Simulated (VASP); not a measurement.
```yaml
crystal:
  lattice:
    - [1.12475, -2.00597, 0.00000]
    - [1.12475, 2.00597, 0.00000]
    - [0.00000, 0.00000, 3.51769]
  atoms:
    - { symbol: Be, position: [0.33333, 0.66667, 0.25000] }
    - { symbol: Be, position: [0.69496, 0.36163, 0.75000] }
```

The base run (VASP): PBE GGA, plane waves, VASP's PBE PAW potentials (set 64). Settings: 400 eV cut-off, 17×17×9 Γ-centred mesh, first-order Methfessel-Paxton smearing of 0.10 eV, potentials Be.

One setting is varied; ΔE counts from the highest cut-off. The base run took about 10 core-seconds. The timings are rough (shared machines, no repeats); factors under 2 mean little.

The pressure changes little over these cut-offs, and not steadily.

| setting | cost over the base run | electronic steps | ΔE (meV/atom) | pressure (GPa) |
|---|---|---|---|---|
| ENCUT = 375 | within a factor of 2 | 10 | 1.3 | 0.15 |
| ENCUT = 450 | within a factor of 2 | 10 | 0.4 | 0.13 |
| base run | reference | 10 | 1.0 | 0.13 |
| ENCUT = 325 | within a factor of 2 | 10 | 1.8 | 0.20 |
| ENCUT = 525 | within a factor of 2 | 10 | 0.2 | 0.16 |
| ENCUT = 500 | about 2 times | 10 | 0.2 | 0.15 |
| ENCUT = 725 | about 2 times | 10 | 0.0 | 0.13 |
| ENCUT = 700 | about 3 times | 10 | … | 0.13 |

Task: Fill in the missing entry.

Result: 
- ENCUT = 700, ΔE (meV/atom): 0.1

Left out are runs that failed, have no time on record or changed the cell.

The compound is Be in the hcp structure. The cell was not relaxed at this level, it is distorted from the ideal structure.
